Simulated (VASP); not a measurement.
Method: PBE GGA, VASP's PBE PAW potentials (set 64) (plane waves; VASP 6.6.1).

The input files of a VASP run:

**INCAR**
```
SYSTEM  =  LiH
PREC  =  Accurate; ENCUT  =  520; LREAL  =  F
LASPH  =  T
EDIFF  =  1E-6; NELM  =  100; ALGO  =  Normal
ISMEAR  =  0; SIGMA  =  0.05
GGA  =  PE
ISIF  =  2
LWAVE  =  F; LCHARG  =  F
```

File POSCAR:
```
LiH
1
    0.0000000000     2.0818560000     2.0497610000
    2.0675490000     0.0000000000     2.0497610000
    2.0675490000     2.0818560000     0.0000000000
Li H
1 1
Direct
  0.0000000000   0.0000000000   0.0000000000
  0.4875970000   0.5124030000   0.5124030000
```

File KPOINTS:
```
K-points
0
G
 10 10 10
```

POTCAR, in this order: Li_sv H (PBE.64 set). Program: vasp_std.

The resulting files:

**OSZICAR**
```
       N       E                     dE             d eps       ncg     rms          rms(c)
DAV:   1    -0.137127346078E+01   -0.13713E+01   -0.13789E+03  2112   0.595E+02
DAV:   2    -0.625204608047E+01   -0.48808E+01   -0.48257E+01  2934   0.675E+01
DAV:   3    -0.634805774256E+01   -0.96012E-01   -0.96012E-01  2394   0.866E+00
DAV:   4    -0.634967797539E+01   -0.16202E-02   -0.16202E-02  2850   0.930E-01
DAV:   5    -0.634968600046E+01   -0.80251E-05   -0.80251E-05  2538   0.496E-02    0.283E+00
DAV:   6    -0.616729450191E+01    0.18239E+00   -0.16408E-01  2232   0.179E+00    0.141E+00
DAV:   7    -0.610880075357E+01    0.58494E-01   -0.21019E-01  2712   0.228E+00    0.225E-01
DAV:   8    -0.611086216344E+01   -0.20614E-02   -0.55481E-03  2406   0.634E-01    0.456E-02
DAV:   9    -0.611080424784E+01    0.57916E-04   -0.24303E-04  2964   0.905E-02    0.101E-02
DAV:  10    -0.611080103519E+01    0.32126E-05   -0.65714E-06  2436   0.244E-02    0.358E-03
DAV:  11    -0.611080034345E+01    0.69174E-06   -0.61067E-07  1530   0.529E-03
   1 F= -.61108003E+01 E0= -.61108003E+01  d E =-.240406E-20
```

### OUTCAR
```
------------------------ aborting loop because EDIFF is reached ----------------------------------------
  FORCE on cell =-STRESS in cart. coord.  units (eV):
  Direction    XX          YY          ZZ          XY          YZ          ZX
  --------------------------------------------------------------------------------------
  Total       -0.3255002     -0.3800252     -0.2975865      0.0000000      0.0000000      0.0000000
  in kB      -29.5543973    -34.5050963    -27.0199234      0.0000000      0.0000000      0.0000000
  external PRESSURE =     -30.3598056 kB  Pullay stress =       0.0000000 kB
  volume of cell :       17.65
      direct lattice vectors                 reciprocal lattice vectors
     0.000000000  2.081856000  2.049761000    -0.241832237  0.240170310  0.243930878
     2.067549000  0.000000000  2.049761000     0.241832237 -0.240170310  0.243930878
     2.067549000  2.081856000  0.000000000     0.241832237  0.240170310 -0.243930878
  FREE ENERGIE OF THE ION-ELECTRON SYSTEM (eV)
  ---------------------------------------------------
  free  energy   TOTEN  =        -6.1108003434 eV

  energy  without entropy=       -6.1108003434  energy(sigma->0) =       -6.11080034
```
(Selected blocks of OUTCAR.)

File OUTCAR:
```
 val. band max:       -0.2581752374   @ k =   0.5000   0.5000   0.0000

 cond. band min:       2.6302710069   @ k =   0.5000   0.0000   0.5000


 Fermi energy:         0.0459681257

 k-point     1 :       0.0000    0.0000    0.0000
  band No.  band energies     occupation
      1     -44.7066      2.00000
      2      -5.4060      2.00000
      3      14.5756      0.00000
      4      16.6027      0.00000
      5      16.7233      0.00000
      6      16.7279      0.00000

 k-point     2 :       0.1000   -0.0000   -0.0000
  band No.  band energies     occupation
      1     -44.7035      2.00000
      2      -5.2354      2.00000
      3      13.3609      0.00000
      4      15.6276      0.00000
      5      16.3099      0.00000
      6      16.3591      0.00000

 k-point     3 :       0.2000   -0.0000   -0.0000
  band No.  band energies     occupation
      1     -44.6953      2.00000
      2      -4.7360      2.00000
      3      10.4369      0.00000
      4      14.3824      0.00000
      5      15.7116      0.00000
      6      15.7763      0.00000

 k-point     4 :       0.3000    0.0000    0.0000
  band No.  band energies     occupation
      1     -44.6852      2.00000
      2      -3.9662      2.00000
      3       7.5034      0.00000
      4      13.4158      0.00000
      5      15.3132      0.00000
      6      15.4517      0.00000

 k-point     5 :       0.4000    0.0000    0.0000
  band No.  band energies     occupation
      1     -44.6770      2.00000
      2      -3.1190      2.00000
      3       5.2815      0.00000
      4      12.7893      0.00000
      5      15.2163      0.00000
      6      15.4243      0.00000

 k-point     6 :       0.5000    0.0000   -0.0000
  band No.  band energies     occupation
      1     -44.6738      2.00000
      2      -2.6929      2.00000
      3       4.3885      0.00000
      4      12.5730      0.00000
      5      15.2492      0.00000
      6      15.4934      0.00000
...
```

The compound is LiH in the rock salt structure. The cell was not relaxed at this level, atoms are displaced from their ideal sites.
